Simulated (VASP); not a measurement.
# BeTlCl3 (Pm-3m) in VASP: single point with PBE

Aim: the single point of BeTlCl3 with PBE.

Everything below comes from runs of VASP 6.6.1. Logs are shortened: lines on timing, memory, paths and dates and some standing lists are left out, and cuts for length are marked.

### 1 The cell of the first run

Symmetry: Pm-3m, No. 221, cubic system. Conventional cell: a = 4.520 Å, b = 4.520 Å, c = 4.520 Å, α = 90.00°, β = 90.00°, γ = 90.00°. Within 4.2 Å of Tl (site symmetry m-3m) lie 12 Cl at 3.20 Å and 8 Be at 3.91 Å. Be (site symmetry m-3m) has 6 Cl at 2.26 Å within 3.0 Å. Within 3.0 Å of Cl (site symmetry 4/mmm) lie 2 Be at 2.26 Å.

### 2 Single point, PBE

INCAR reads:

```
SYSTEM = BeTlCl3
PREC = Accurate
ENCUT = 600
EDIFF = 1E-6
ISMEAR = 0
SIGMA = 0.05
LREAL = .FALSE.
LASPH = .TRUE.
NELM = 120
ALGO = Normal
ISIF = 2
LWAVE = .FALSE.
LCHARG = .FALSE.
GGA = PE
NBANDS = 26
GGA_COMPAT = .FALSE.
```

KPOINTS reads:

```
regular mesh
0
G
  4 4 4
  0 0 0
```

POSCAR reads:

```
BeTlCl3
1.0
    4.5200000000      0.0000000000      0.0000000000
    0.0000000000      4.5200000000      0.0000000000
    0.0000000000      0.0000000000      4.5200000000
Tl Be Cl
1 1 3
Direct
    0.0000000000      0.0000000000      0.0000000000
    0.5000000000      0.5000000000      0.5000000000
    0.5000000000      0.5000000000      0.0000000000
    0.5000000000      0.0000000000      0.5000000000
    0.0000000000      0.5000000000      0.5000000000
```

Potentials or basis: VASP PAW PBE potentials, release 64 (Tl_d, Be, Cl).

Started as:

```bash
$ cat potpaw_PBE.64/Tl_d/POTCAR potpaw_PBE.64/Be/POTCAR potpaw_PBE.64/Cl/POTCAR > POTCAR
$ mpirun -np 1 vasp_std > vasp.out
```

OUTCAR:

```text
SYSTEM = BeTlCl3
   PREC = Accurate
   ENCUT = 600
   EDIFF = 1E-6
   ISMEAR = 0
   LREAL = .FALSE.
   LASPH = .TRUE.
   NELM = 120
   ISIF = 2
   GGA = PE

 ion  position               nearest neighbor table
   1  0.000  0.000  0.000-   3 3.20   4 3.20   5 3.20   4 3.20   5 3.20   3 3.20   5 3.20   5 3.20
                             3 3.20   4 3.20   4 3.20   3 3.20
   2  0.500  0.500  0.500-   3 2.26   4 2.26   5 2.26   3 2.26   4 2.26   5 2.26
   3  0.500  0.500  0.000-   2 2.26   2 2.26   1 3.20   1 3.20   1 3.20   1 3.20
   4  0.500  0.000  0.500-   2 2.26   2 2.26   1 3.20   1 3.20   1 3.20   1 3.20
   5  0.000  0.500  0.500-   2 2.26   2 2.26   1 3.20   1 3.20   1 3.20   1 3.20

  LATTYP: Found a simple cubic cell.
 ALAT       =     4.5200000000

  Lattice vectors:

 A1 = (   4.5200000000,   0.0000000000,   0.0000000000)
 A2 = (   0.0000000000,   4.5200000000,   0.0000000000)
 A3 = (   0.0000000000,   0.0000000000,   4.5200000000)

Analysis of symmetry for initial positions (statically):
=====================================================================
 Subroutine PRICEL returns:
 Original cell was already a primitive cell.

 Routine SETGRP: Setting up the symmetry group for a
 simple cubic supercell.

 Subroutine GETGRP returns: Found 48 space group operations
 (whereof 48 operations were pure point group operations)
 out of a pool of 48 trial point group operations.

The static configuration has the point symmetry O_h .

Analysis of symmetry for dynamics (positions and initial velocities):
=====================================================================
 Subroutine PRICEL returns:
 Original cell was already a primitive cell.

 Routine SETGRP: Setting up the symmetry group for a
 simple cubic supercell.

 Subroutine GETGRP returns: Found 48 space group operations
 (whereof 48 operations were pure point group operations)
 out of a pool of 48 trial point group operations.

The dynamic configuration has the point symmetry O_h .

 Subroutine INISYM returns: Found 48 space group operations
 (whereof 48 operations are pure point group operations),
 and found     1 'primitive' translations

----------------------------------------------------------------------------------------

                                     Primitive cell

  volume of cell :      92.3454

  direct lattice vectors                    reciprocal lattice vectors
     4.520000000  0.000000000  0.000000000     0.221238938  0.000000000  0.000000000
     0.000000000  4.520000000  0.000000000     0.000000000  0.221238938  0.000000000
     0.000000000  0.000000000  4.520000000     0.000000000  0.000000000  0.221238938

  length of vectors
     4.520000000  4.520000000  4.520000000     0.221238938  0.221238938  0.221238938

  position of ions in fractional coordinates (direct lattice)
     0.000000000  0.000000000  0.000000000
     0.500000000  0.500000000  0.500000000
     0.500000000  0.500000000  0.000000000
     0.500000000  0.000000000  0.500000000
     0.000000000  0.500000000  0.500000000

  ion indices of the primitive-cell ions
   primitive index   ion index
                 1           1
                 2           2
                 3           3
                 4           4
                 5           5

----------------------------------------------------------------------------------------

 KPOINTS: regular mesh

Automatic generation of k-mesh.
 Grid dimensions read from file:
 generate k-points for:    4    4    4

 Generating k-lattice:

  Cartesian coordinates                     Fractional coordinates (reciprocal lattice)
     0.055309735  0.000000000  0.000000000     0.250000000  0.000000000  0.000000000
     0.000000000  0.055309735  0.000000000     0.000000000  0.250000000  0.000000000
     0.000000000  0.000000000  0.055309735     0.000000000  0.000000000  0.250000000

  Length of vectors
     0.055309735  0.055309735  0.055309735

  Shift w.r.t. Gamma in fractional coordinates (k-lattice)
     0.000000000  0.000000000  0.000000000

 Subroutine IBZKPT returns following result:
 ===========================================

 Found     10 irreducible k-points:

 Following reciprocal coordinates:
            Coordinates               Weight
  0.000000  0.000000  0.000000      1.000000
  0.250000  0.000000  0.000000      6.000000
  0.500000  0.000000  0.000000      3.000000
  0.250000  0.250000  0.000000     12.000000
  0.500000  0.250000  0.000000     12.000000
  0.500000  0.500000  0.000000      3.000000
  0.250000  0.250000  0.250000      8.000000
  0.500000  0.250000  0.250000     12.000000
  0.500000  0.500000  0.250000      6.000000
  0.500000  0.500000  0.500000      1.000000
   k-points           NKPTS =     10   k-points in BZ     NKDIM =     10   number of bands    NBANDS=     26
   number of dos      NEDOS =    301   number of ions     NIONS =      5
   total plane-waves  NPLWV =  46656
   dimension x,y,z NGX =    36 NGY =   36 NGZ =   36
   dimension x,y,z NGXF=    72 NGYF=   72 NGZF=   72
   ions per type =               1   1   3
   NGX,Y,Z   is equivalent  to a cutoff of  13.24, 13.24, 13.24 a.u.
   NGXF,Y,Z  is equivalent  to a cutoff of  26.48, 26.48, 26.48 a.u.
 SYSTEM =  BeTlCl3
   PREC   = accura    normal or accurate (medium, high low for compatibility)
   ISTART =      0    job   : 0-new  1-cont  2-samecut
   ICHARG =      2    charge: 1-file 2-atom 10-const
   ISPIN  =      1    spin polarized calculation?
   LNONCOLLINEAR =      F non collinear calculations
   LSORBIT =      F    spin-orbit coupling
   LASPH  =      T    aspherical Exc in radial PAW
   ENCUT  =  600.0 eV  44.10 Ry    6.64 a.u.   9.03  9.03  9.03*2*pi/ulx,y,z
   NELM   =    120;   NELMIN=  2; NELMDL= -5     # of ELM steps
   EDIFF  = 0.1E-05   stopping-criterion for ELM
   LREAL  =      F    real-space projection
   EDIFFG = 0.1E-04   stopping-criterion for IOM
   NSW    =      0    number of steps for IOM
   IBRION =     -1    ionic relax: 0-MD 1-quasi-New 2-CG
   NFREE  =      0    steps in history (QN), initial steepest desc. (CG)
   ISIF   =      2    stress and relaxation
   ISYM   =      2    0-nonsym 1-usesym 2-fastsym
   POTIM  = 0.5000    time-step for ionic-motion
   TEBEG  =    0.0;   TEEND  =   0.0 temperature during run
   PSTRESS=    0.0 pullay stress
   NELECT =      36.0000    total number of electrons
   NUPDOWN=      -1.0000    fix difference up-down
   EMIN   =  10.00;   EMAX   =-10.00  energy-range for DOS
   EFERMI =   0.00;   METHOD = LEGACY
   ISMEAR =     0;   SIGMA  =   0.05  broadening in eV -4-tet -1-fermi 0-gaus
   EFERMI_NEDOS =   21; number of points for ismear=-14 and -15
   IALGO  =     38    algorithm
   IMIX   =      4    mixing-type and parameters
     AMIX     =   0.40;   BMIX     =  1.00
     AMIX_MAG =   1.60;   BMIX_MAG =  1.00
  volume/ion in A,a.u.               =      18.47       124.64
  Fermi-wavevector in a.u.,A,eV,Ry     =   1.195925  2.259970 19.459546  1.430236
  Thomas-Fermi vector in A             =   2.331878
   LORBIT       =      0    0 simple, 1 ext, 2 COOP (PROOUT), +10 PAW based schemes
   GGA     = PE    functional components
   LHFCALC =     F    Hartree Fock is set to
   AEXX    =    0.0000 exact exchange contribution
   IVDW    =     0    specifies the selected vdW correction
   LEPSILON=     F    determine dielectric tensor
   LRPA    =     F    only Hartree local field effects (RPA)
 non-spin polarized calculation
 Gauss-broadening in eV      SIGMA  =   0.05
  energy-cutoff  :      600.00
  volume of cell :       92.35
 maximum number of plane-waves:      3112
   NGX = 19   NGY = 19   NGZ = 19

 number of electron      36.0000002 magnetization

 Free energy of the ion-electron system (eV)
  ---------------------------------------------------
  ext. energy  EPLUGINS =         0.00000000
  ---------------------------------------------------
  free energy    TOTEN  =       -16.05486388 eV

  energy without entropy =      -16.05486388  energy(sigma->0) =      -16.05486388

 E-fermi :   4.4101     XC(G=0): -10.0570

 val. band max:        4.1376895080   @ k =   0.5000   0.0000   0.0000
 cond. band min:       6.7595224323   @ k =   0.0000   0.0000   0.0000
 fundamental gap:      2.6218329243
 Fermi energy:         4.4100993162

 k-point     1 :       0.0000    0.0000    0.0000
  band No.  band energies     occupation
      1     -11.4576      2.00000
      2      -9.5746      2.00000
      3      -9.5746      2.00000
      4      -4.9130      2.00000
      5      -4.9130      2.00000
      6      -4.9130      2.00000
[... 18 lines left out ...]
     25      12.1247      0.00000
     26      12.1247      0.00000

 k-point     2 :       0.2500    0.0000    0.0000
  band No.  band energies     occupation
      1     -11.2518      2.00000
      2      -9.8729      2.00000
      3      -9.5514      2.00000
      4      -4.9487      2.00000
      5      -4.9487      2.00000
      6      -4.9470      2.00000
[... 18 lines left out ...]
     25      13.4439      0.00000
     26      13.7413      0.00000

 k-point     3 :       0.5000    0.0000    0.0000
  band No.  band energies     occupation
      1     -10.8858      2.00000
      2     -10.3288      2.00000
      3      -9.5277      2.00000
      4      -4.9924      2.00000
      5      -4.9831      2.00000
      6      -4.9831      2.00000
[... 18 lines left out ...]
     25      14.5130      0.00000
     26      14.7803      0.00000

 k-point     4 :       0.2500    0.2500    0.0000
  band No.  band energies     occupation
      1     -11.0621      2.00000
      2      -9.9346      2.00000
      3      -9.7241      2.00000
      4      -4.9697      2.00000
      5      -4.9478      2.00000
      6      -4.9401      2.00000
[... 18 lines left out ...]
     25      13.2983      0.00000
     26      13.6501      0.00000

 k-point     5 :       0.5000    0.2500    0.0000
  band No.  band energies     occupation
      1     -10.7151      2.00000
      2     -10.2874      2.00000
      3      -9.7613      2.00000
      4      -4.9753      2.00000
      5      -4.9718      2.00000
      6      -4.9392      2.00000
[... 18 lines left out ...]
     25      13.2573      0.00000
     26      14.5278      0.00000

 k-point     6 :       0.5000    0.5000    0.0000
  band No.  band energies     occupation
      1     -10.2925      2.00000
      2     -10.2449      2.00000
      3     -10.2449      2.00000
      4      -4.9676      2.00000
      5      -4.9676      2.00000
      6      -4.9669      2.00000
[... 18 lines left out ...]
     25      13.8020      0.00000
     26      15.4376      0.00000

 k-point     7 :       0.2500    0.2500    0.2500
  band No.  band energies     occupation
      1     -10.8938      2.00000
      2      -9.9196      2.00000
      3      -9.9196      2.00000
      4      -4.9526      2.00000
      5      -4.9526      2.00000
      6      -4.9459      2.00000
[... 18 lines left out ...]
     25      13.7813      0.00000
     26      13.9992      0.00000

 k-point     8 :       0.5000    0.2500    0.2500
  band No.  band energies     occupation
      1     -10.5808      2.00000
      2     -10.2615      2.00000
      3      -9.9045      2.00000
      4      -4.9391      2.00000
      5      -4.9380      2.00000
      6      -4.9236      2.00000
[... 18 lines left out ...]
     25      14.0854      0.00000
     26      14.6488      0.00000

 k-point     9 :       0.5000    0.5000    0.2500
  band No.  band energies     occupation
      1     -10.2595      2.00000
      2     -10.2352      2.00000
      3     -10.2352      2.00000
      4      -4.9195      2.00000
      5      -4.9086      2.00000
      6      -4.9086      2.00000
[... 18 lines left out ...]
     25      14.1600      0.00000
     26      15.5178      0.00000

 k-point    10 :       0.5000    0.5000    0.5000
  band No.  band energies     occupation
      1     -10.2255      2.00000
      2     -10.2255      2.00000
      3     -10.2255      2.00000
      4      -4.8728      2.00000
      5      -4.8728      2.00000
      6      -4.8438      2.00000
[... 18 lines left out ...]
     25      15.1086      0.00000
     26      15.1092      0.00000

------------------------ aborting loop because EDIFF is reached ----------------------------------------

  FORCE on cell =-STRESS in cart. coord.  units (eV):
  Direction    XX          YY          ZZ          XY          YZ          ZX
  --------------------------------------------------------------------------------------
  -------------------------------------------------------------------------------------
  Total        4.0423812      4.0423812      4.0423812     -0.0000000     -0.0000000      0.0000000
  in kB       70.1346353     70.1346353     70.1346353     -0.0000000     -0.0000000      0.0000000
  external PRESSURE =      70.1346353 kB  Pullay stress =       0.0000000 kB

 VOLUME and BASIS-vectors are now :
 -----------------------------------------------------------------------------
  energy-cutoff  :      600.00
  volume of cell :       92.35
      direct lattice vectors                 reciprocal lattice vectors
     4.520000000  0.000000000  0.000000000     0.221238938  0.000000000  0.000000000
     0.000000000  4.520000000  0.000000000     0.000000000  0.221238938  0.000000000
     0.000000000  0.000000000  4.520000000     0.000000000  0.000000000  0.221238938

 POSITION                                       TOTAL-FORCE (eV/Angst)
 -----------------------------------------------------------------------------------
      0.00000      0.00000      0.00000         0.000000      0.000000      0.000000
      2.26000      2.26000      2.26000         0.000000      0.000000      0.000000
      2.26000      2.26000      0.00000         0.000000      0.000000      0.000000
      2.26000      0.00000      2.26000         0.000000      0.000000      0.000000
      0.00000      2.26000      2.26000         0.000000      0.000000      0.000000
 -----------------------------------------------------------------------------------
    total drift:                                0.000000      0.000000      0.000000

  FREE ENERGIE OF THE ION-ELECTRON SYSTEM (eV)
  ---------------------------------------------------
  free  energy   TOTEN  =       -16.0548638766 eV

  energy  without entropy=      -16.0548638766  energy(sigma->0) =      -16.05486388
```

Run time: 27 s. Hardware: 1 thread of Intel Xeon (Emerald Rapids), shared host; peak memory 0.21 GiB.

What came out:

```yaml
Free_energy: -16.0549 eV
Pressure: 7.0 GPa
Band_gap_on_the_k_mesh: 2.62 eV (least direct gap 3.68 eV)
```

Caveat: the cell stands under pressure; spin-orbit coupling is left out, which moves the levels of the heavy elements. A k mesh can miss the band edges.
